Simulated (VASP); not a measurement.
# Si37PO30 (an interface model) in VASP: single point with PBE

Aim: the single point of Si37PO30 (an interface model) with PBE.

Everything below comes from runs of VASP 6.6.1. Logs are shortened: lines on timing, memory, paths and dates and some standing lists are left out, and cuts for length are marked.

**1. Starting point**

The cell holds a interface, 68 atoms: a = 7.680 Å, b = 7.680 Å, c = 19.869 Å, α = 101.81°, β = 89.90°, γ = 90.00°.

The cell was built by a generator and needn't be a form met in nature.

**2. Single point, PBE**

File INCAR:

```
SYSTEM = Si37PO30
ALGO = Fast
EDIFF = 1E-6
ENCUT = 400
GGA = PE
ISIF = 2
ISMEAR = 0
LASPH = .TRUE.
LCHARG = .FALSE.
LREAL = .FALSE.
LWAVE = .FALSE.
NELECT = 332
NELM = 80
PREC = Accurate
SIGMA = 0.02
```

File KPOINTS:

```
k-points
0
G
  2 2 1
  0 0 0
```

File POSCAR:

```
Si37PO30
1.0
    7.6799969400      0.0000352300      0.0068515500
    0.0000352300      7.6795939000     -0.0789777700
    0.0173134200     -3.8655216700     19.4891854700
P Si O
1 37 30
Direct
    0.2465874400      0.0236059800      0.9273508900
    0.3279103400      0.2377303700      0.0250998800
    0.1709329600      0.7659116300      0.0197232600
    0.7291293000      0.2427706800      0.0057920900
    0.7856863000      0.7178535700      0.0081065800
    0.2509378100      0.5132896600      0.9386390900
    0.7487396100      0.4489364500      0.9321915400
    0.7650480600      0.9534853100      0.9405056400
    0.4984759300      0.4477038600      0.8653605300
    0.5071008600      0.9281282700      0.8694787800
    0.0017974500      0.4352757100      0.8652516800
    0.9954331200      0.9628122600      0.8583371900
    0.5029286600      0.6523039100      0.7915390500
    0.4924134600      0.1528522900      0.8010983400
    0.0050920500      0.6621046600      0.7992778300
    0.9892001300      0.1624827800      0.7852228900
    0.7604855800      0.6277524900      0.7251655300
    0.7288522800      0.1167650800      0.7226381300
    0.2454119600      0.6086149200      0.7247152700
    0.2545963700      0.1212912900      0.7240824600
    0.7465224200      0.8297287800      0.6480352900
    0.7462061500      0.3389420000      0.6591803800
    0.2479007600      0.8311261300      0.6604795200
    0.2520428100      0.3252213800      0.6474985800
    0.0125601000      0.8399046100      0.5864904600
    0.9850316200      0.2504935000      0.5864928300
    0.4824693800      0.7509492700      0.5856434300
    0.5138718300      0.3425979000      0.5840237600
    0.0188501800      0.2915567000      0.1225097000
    0.4868627000      0.7996969600      0.1216325200
    0.2476097000      0.5956491500      0.2108289500
    0.7481342100      0.0934448800      0.2077964900
    0.4991337900      0.3903045700      0.2971805800
    0.9979728400      0.8937148400      0.2975111900
    0.7485980600      0.6881079700      0.3853394100
    0.2482435300      0.1892618800      0.3854156600
    0.9993615200      0.4858237500      0.4733142700
    0.4979832900      0.9866406900      0.4729106700
    0.2759761700      0.4331614000      0.0109652900
    0.1282349700      0.9232121200      0.9795560200
    0.0843556000      0.4819673500      0.1692678500
    0.9085816600      0.1639267400      0.1646199200
    0.5880144000      0.9754037200      0.1654290200
    0.4103321900      0.6630906200      0.1680304300
    0.3426235500      0.4646694600      0.2548980900
    0.1541342100      0.7752197800      0.2543496700
    0.8448575400      0.9651497500      0.2526513100
    0.6510236800      0.2706393900      0.2515511100
    0.5965621600      0.5670839100      0.3411227100
    0.4046592900      0.2589216400      0.3416247800
    0.0925126200      0.0722371700      0.3417713100
    0.9021812800      0.7627191300      0.3417125900
    0.8412058900      0.5500745800      0.4283865600
    0.6543419100      0.8714785900      0.4279141600
    0.3385347800      0.0497878000      0.4283642400
    0.1577529800      0.3748262100      0.4280076600
    0.2035168300      0.2035857500      0.0891076300
    0.8830767900      0.3204993900      0.0622113200
    0.6317370500      0.7082239900      0.0653264900
    0.3147122200      0.8438503600      0.0793489100
    0.5365273900      0.2407143200      0.0457807200
    0.9760977400      0.7283683500      0.0498773600
    0.0631764200      0.6732325100      0.5221250300
    0.9357747800      0.3495961000      0.5221137900
    0.9998354000      0.0302031300      0.5580078900
    0.5657627600      0.1748044100      0.5201849300
    0.4320439400      0.8547804400      0.5229086700
    0.4955657800      0.5314481400      0.5549410500
```

Potentials or basis: VASP PAW PBE potentials, release 64 (P, Si, O).

Launch:

```
$ cat potpaw_PBE.64/P/POTCAR potpaw_PBE.64/Si/POTCAR potpaw_PBE.64/O/POTCAR > POTCAR
$ mpirun -np 1 vasp_std > vasp.out
```

OUTCAR:

```text
SYSTEM = Si37PO30
   EDIFF = 1E-6
   ENCUT = 400
   GGA = PE
   ISIF = 2
   ISMEAR = 0
   LASPH = .TRUE.
   LREAL = .FALSE.
   NELECT = 332
   NELM = 80
   PREC = Accurate

 ion  position               nearest neighbor table
   1  0.247  0.024  0.927-  40 1.68  10 2.35   2 2.36  12 2.36   3 3.02
   2  0.328  0.238  0.025-  39 1.63  57 1.65  61 1.65   1 2.36  29 3.03   6 3.04   4 3.11
   3  0.171  0.766  0.020-  40 1.61  60 1.64  62 1.66   6 2.34   5 2.99   1 3.02  30 3.14
   4  0.729  0.243  0.006-  58 1.66  61 1.68   8 2.35   7 2.37   2 3.11
   5  0.786  0.718  0.008-  59 1.65  62 1.68   7 2.31   8 2.47   3 2.99
   6  0.251  0.513  0.939-  39 1.69   3 2.34   9 2.38  11 2.41   2 3.04
   7  0.749  0.449  0.932-   5 2.31   9 2.34  11 2.34   4 2.37
   8  0.765  0.953  0.941-   4 2.35  12 2.42  10 2.42   5 2.47
   9  0.498  0.448  0.865-   7 2.34  13 2.36  14 2.36   6 2.38
  10  0.507  0.928  0.869-   1 2.35  13 2.35  14 2.41   8 2.42
  11  0.002  0.435  0.865-   7 2.34  16 2.36  15 2.38   6 2.41
  12  0.995  0.963  0.858-  16 2.32   1 2.36  15 2.37   8 2.42
[... 12 lines left out ...]
  25  0.013  0.840  0.586-  63 1.66  65 1.67  23 2.34  21 2.39
  26  0.985  0.250  0.586-  64 1.66  65 1.67  22 2.35  24 2.39
  27  0.482  0.751  0.586-  67 1.66  68 1.67  23 2.33  21 2.39  28 3.14
  28  0.514  0.343  0.584-  66 1.66  68 1.67  22 2.33  24 2.39  27 3.14  38 3.15
  29  0.019  0.292  0.123-  58 1.64  41 1.64  42 1.65  57 1.65   2 3.03
  30  0.487  0.800  0.122-  59 1.63  60 1.64  44 1.64  43 1.64   3 3.14
  31  0.248  0.596  0.211-  45 1.64  46 1.64  41 1.65  44 1.65
  32  0.748  0.093  0.208-  48 1.64  47 1.64  42 1.65  43 1.65
  33  0.499  0.390  0.297-  45 1.64  49 1.64  48 1.64  50 1.64
  34  0.998  0.894  0.298-  46 1.64  47 1.64  52 1.64  51 1.64
  35  0.749  0.688  0.385-  49 1.63  52 1.63  54 1.65  53 1.65
  36  0.248  0.189  0.385-  50 1.63  51 1.64  55 1.65  56 1.65
  37  0.999  0.486  0.473-  63 1.64  64 1.64  56 1.64  53 1.64
  38  0.498  0.987  0.473-  67 1.64  66 1.64  54 1.64  55 1.64  28 3.15
  39  0.276  0.433  0.011-   2 1.63   6 1.69
  40  0.128  0.923  0.980-   3 1.61   1 1.68
  41  0.084  0.482  0.169-  29 1.64  31 1.65
  42  0.909  0.164  0.165-  29 1.65  32 1.65
  43  0.588  0.975  0.165-  30 1.64  32 1.65
  44  0.410  0.663  0.168-  30 1.64  31 1.65
[... 22 lines left out ...]
  67  0.432  0.855  0.523-  38 1.64  27 1.66
  68  0.496  0.531  0.555-  28 1.67  27 1.67

  LATTYP: Found a triclinic cell.
 ALAT       =    10.8611601543
 B/A-ratio  =     0.7071067812
 C/A-ratio  =     2.5016667510
 COS(alpha) =     0.0012764544
 COS(beta)  =     0.4946948501
 COS(gamma) =     0.7071067811

  Lattice vectors:

 A1 = (  -7.6800321700,  -7.6796291300,   0.0721262200)
 A2 = (  -7.6799969400,  -0.0000352300,  -0.0068515500)
 A3 = (  -0.0174191100, -19.1732600300, -19.2522521600)

Analysis of symmetry for initial positions (statically):
=====================================================================
 Subroutine PRICEL returns:
 Original cell was already a primitive cell.

 Routine SETGRP: Setting up the symmetry group for a
 triclinic supercell.

 Subroutine GETGRP returns: Found  1 space group operations
 (whereof  1 operations were pure point group operations)
 out of a pool of  2 trial point group operations.

The static configuration has the point symmetry C_1 .

Analysis of symmetry for dynamics (positions and initial velocities):
=====================================================================
 Subroutine PRICEL returns:
 Original cell was already a primitive cell.

 Routine SETGRP: Setting up the symmetry group for a
 triclinic supercell.

 Subroutine GETGRP returns: Found  1 space group operations
 (whereof  1 operations were pure point group operations)
 out of a pool of  2 trial point group operations.

The dynamic configuration has the point symmetry C_1 .

 Subroutine INISYM returns: Found  1 space group operations
 (whereof  1 operations are pure point group operations),
 and found     1 'primitive' translations

----------------------------------------------------------------------------------------

                                     Primitive cell
[... 166 lines left out ...]

  Length of vectors
     0.065104270  0.066511578  0.051418163

  Shift w.r.t. Gamma in fractional coordinates (k-lattice)
     0.000000000  0.000000000  0.000000000

 Subroutine IBZKPT returns following result:
 ===========================================

 Found      4 irreducible k-points:

 Following reciprocal coordinates:
            Coordinates               Weight
  0.000000  0.000000  0.000000      1.000000
  0.500000  0.000000 -0.000000      1.000000
 -0.000000  0.500000  0.000000      1.000000
  0.500000  0.500000  0.000000      1.000000
   k-points           NKPTS =      4   k-points in BZ     NKDIM =      4   number of bands    NBANDS=    201
   number of dos      NEDOS =    301   number of ions     NIONS =     68
   total plane-waves  NPLWV = 350000
   dimension x,y,z NGX =    50 NGY =   50 NGZ =  140
   dimension x,y,z NGXF=   100 NGYF=  100 NGZF=  280
   ions per type =               1  37  30
   NGX,Y,Z   is equivalent  to a cutoff of  10.82, 10.82, 11.71 a.u.
   NGXF,Y,Z  is equivalent  to a cutoff of  21.65, 21.65, 23.43 a.u.
 SYSTEM =  Si37PO30
   PREC   = accura    normal or accurate (medium, high low for compatibility)
   ISTART =      0    job   : 0-new  1-cont  2-samecut
   ICHARG =      2    charge: 1-file 2-atom 10-const
   ISPIN  =      1    spin polarized calculation?
   LNONCOLLINEAR =      F non collinear calculations
   LSORBIT =      F    spin-orbit coupling
   LASPH  =      T    aspherical Exc in radial PAW
   ENCUT  =  400.0 eV  29.40 Ry    5.42 a.u.  12.52 12.52 32.40*2*pi/ulx,y,z
   NELM   =     80;   NELMIN=  2; NELMDL= -5     # of ELM steps
   EDIFF  = 0.1E-05   stopping-criterion for ELM
   LREAL  =      F    real-space projection
   EDIFFG = 0.1E-04   stopping-criterion for IOM
   NSW    =      0    number of steps for IOM
   IBRION =     -1    ionic relax: 0-MD 1-quasi-New 2-CG
   NFREE  =      0    steps in history (QN), initial steepest desc. (CG)
   ISIF   =      2    stress and relaxation
   ISYM   =      2    0-nonsym 1-usesym 2-fastsym
   POTIM  = 0.5000    time-step for ionic-motion
   TEBEG  =    0.0;   TEEND  =   0.0 temperature during run
   PSTRESS=    0.0 pullay stress
   NELECT =     332.0000    total number of electrons
   NUPDOWN=      -1.0000    fix difference up-down
   EMIN   =  10.00;   EMAX   =-10.00  energy-range for DOS
   EFERMI =   0.00;   METHOD = LEGACY
   ISMEAR =     0;   SIGMA  =   0.02  broadening in eV -4-tet -1-fermi 0-gaus
   EFERMI_NEDOS =   21; number of points for ismear=-14 and -15
   IALGO  =     68    algorithm
   IMIX   =      4    mixing-type and parameters
     AMIX     =   0.40;   BMIX     =  1.00
     AMIX_MAG =   1.60;   BMIX_MAG =  1.00
  volume/ion in A,a.u.               =      16.87       113.84
  Fermi-wavevector in a.u.,A,eV,Ry     =   1.082893  2.046371 15.954972  1.172657
  Thomas-Fermi vector in A             =   2.218946
   LORBIT       =      0    0 simple, 1 ext, 2 COOP (PROOUT), +10 PAW based schemes
   GGA     = PE    functional components
   LHFCALC =     F    Hartree Fock is set to
   AEXX    =    0.0000 exact exchange contribution
   IVDW    =     0    specifies the selected vdW correction
   LEPSILON=     F    determine dielectric tensor
   LRPA    =     F    only Hartree local field effects (RPA)
 non-spin polarized calculation
 RMM-DIIS sequential band-by-band and
 Gauss-broadening in eV      SIGMA  =   0.02
  energy-cutoff  :      400.00
  volume of cell :     1147.11
 maximum number of plane-waves:     20859
   NGX = 25   NGY = 25   NGZ = 65

 number of electron     331.9999979 magnetization

 Free energy of the ion-electron system (eV)
  ---------------------------------------------------
  ext. energy  EPLUGINS =         0.00000000
  ---------------------------------------------------
  free energy    TOTEN  =      -474.78482963 eV

  energy without entropy =     -474.78482963  energy(sigma->0) =     -474.78482963

 E-fermi :   3.5160     XC(G=0):  -8.6540

 val. band max:        3.3988652595   @ k =   0.0000   0.0000   0.0000
 cond. band min:       4.0571736914   @ k =  -0.0000   0.5000   0.0000
 fundamental gap:      0.6583084319
 Fermi energy:         3.5159811919

 k-point     1 :       0.0000    0.0000    0.0000
  band No.  band energies     occupation
      1     -18.2969      2.00000
      2     -17.7402      2.00000
      3     -17.4679      2.00000
      4     -17.3974      2.00000
      5     -17.2104      2.00000
      6     -17.1820      2.00000
[... 713 lines left out ...]
    177       6.2628      0.00000
    178       6.5226      0.00000
 [bands above 178 left out]

------------------------ aborting loop because EDIFF is reached ----------------------------------------

  FORCE on cell =-STRESS in cart. coord.  units (eV):
  Direction    XX          YY          ZZ          XY          YZ          ZX
  --------------------------------------------------------------------------------------
  -------------------------------------------------------------------------------------
  Total      -46.7642637    -37.7338496    -31.4098606     -1.0240315     -0.9639951      0.6956492
  in kB      -65.3158832    -52.7030582    -43.8703108     -1.4302699     -1.3464168      0.9716168
  external PRESSURE =     -53.9630840 kB  Pullay stress =       0.0000000 kB

 VOLUME and BASIS-vectors are now :
 -----------------------------------------------------------------------------
  energy-cutoff  :      400.00
  volume of cell :     1147.11
      direct lattice vectors                 reciprocal lattice vectors
     7.679996940  0.000035230  0.006851550     0.130208489 -0.000001791 -0.000116027
     0.000035230  7.679593900 -0.078977770    -0.000023687  0.130481371  0.025879941
     0.017313420 -3.865521670 19.489185470    -0.000045872  0.000528762  0.051415424

 POSITION                                       TOTAL-FORCE (eV/Angst)
 -----------------------------------------------------------------------------------
      1.90985     -3.40340     18.07314        -0.108293     -0.273126      0.609244
      2.51879      1.72866      0.47265        -0.007942      0.231976      1.199661
      1.31313      5.80566      0.32507         0.398344     -0.826855      0.929818
      5.59982      1.84202      0.09871         0.335560      0.229623      0.184873
      6.03423      5.48152      0.10668        -0.252633     -0.246499      0.313626
      1.94347      0.31354     18.25449        -0.005018      0.137263     -0.186541
[... 60 lines left out ...]
      3.32718      4.54307     10.12652         0.020217     -0.230544      0.465580
      3.81557      1.93619     10.77677         0.041091     -0.063012      0.261227
 -----------------------------------------------------------------------------------
    total drift:                               -0.003521      0.002676     -0.001128

  FREE ENERGIE OF THE ION-ELECTRON SYSTEM (eV)
  ---------------------------------------------------
  free  energy   TOTEN  =      -474.7848296256 eV

  energy  without entropy=     -474.7848296256  energy(sigma->0) =     -474.78482963
```

Run time: 21 min. Hardware: 1 thread of AMD EPYC 9R45 (Zen 5), shared host; peak memory 0.96 GiB.

What came out:

```yaml
Free_energy: -474.7848 eV
Largest_force: 1.887 eV/Å
Band_gap_on_the_k_mesh: 0.66 eV, indirect (least direct gap 0.72 eV)
```

Forces on the atoms (eV/Å):
```
P   -0.108 -0.273  0.609
Si  -0.008  0.232  1.200
Si   0.398 -0.827  0.930
Si   0.336  0.230  0.185
Si  -0.253 -0.246  0.314
Si  -0.005  0.137 -0.187
Si  -0.003  0.013  0.011
Si  -0.014 -0.016  0.309
Si   0.040  0.020  0.093
Si  -0.056  0.121 -0.026
Si  -0.075  0.023  0.067
Si  -0.247 -0.176 -0.083
Si  -0.215 -0.175  0.001
Si  -0.248  0.184  0.082
Si   0.214 -0.161  0.082
Si   0.251  0.154  0.098
Si  -0.040  0.268  0.003
Si   0.029 -0.259  0.000
Si  -0.004  0.048 -0.075
Si   0.003 -0.058 -0.091
Si  -0.004 -0.001  0.041
Si   0.016 -0.008  0.137
Si   0.000 -0.003  0.034
Si   0.007  0.012  0.082
Si   0.132 -0.082 -0.424
Si   0.047  0.022 -0.511
Si  -0.118  0.091 -0.419
Si  -0.053 -0.047 -0.520
Si  -0.378  0.102  0.919
Si   0.154 -0.019  0.843
Si   0.037  0.052  0.546
Si  -0.020 -0.015  0.520
Si   0.018  0.003  0.127
Si  -0.012  0.007  0.123
Si   0.000 -0.003 -0.287
Si  -0.003 -0.008 -0.294
Si   0.004  0.041 -0.706
Si  -0.011 -0.053 -0.706
O    0.052 -0.668 -0.375
O    0.280  1.470 -1.150
O   -0.069 -0.227 -0.382
O    0.198  0.161 -0.362
O   -0.141 -0.132 -0.328
O    0.082  0.135 -0.342
O   -0.069  0.070 -0.168
O    0.060 -0.089 -0.164
O   -0.053  0.078 -0.158
O    0.059 -0.076 -0.160
O    0.024  0.005  0.040
O   -0.028 -0.006  0.040
O    0.029  0.010  0.042
O   -0.025 -0.008  0.040
O    0.115 -0.084  0.246
O   -0.119  0.086  0.246
O    0.125 -0.071  0.251
O   -0.122  0.075  0.252
O    0.495 -0.149 -0.924
O   -0.208 -0.054 -0.441
O    0.220  0.019 -0.442
O   -0.355  0.083 -0.544
O   -0.571 -0.229 -0.456
O    0.200  0.249 -0.298
O   -0.024  0.238  0.464
O   -0.024 -0.277  0.535
O   -0.029  0.062  0.250
O    0.025  0.291  0.534
O    0.020 -0.231  0.466
O    0.041 -0.063  0.261
```

Caveat: the cell is charged against a uniform background, so pressure and absolute levels hang on convention; the cutoff is under 1.25 times the usual one of these potentials, so pressure, stress and relaxed cells hold a basis-set (Pulay) error. Expect the measured gap to be larger: semilocal functionals such as PBE lack the derivative discontinuity.
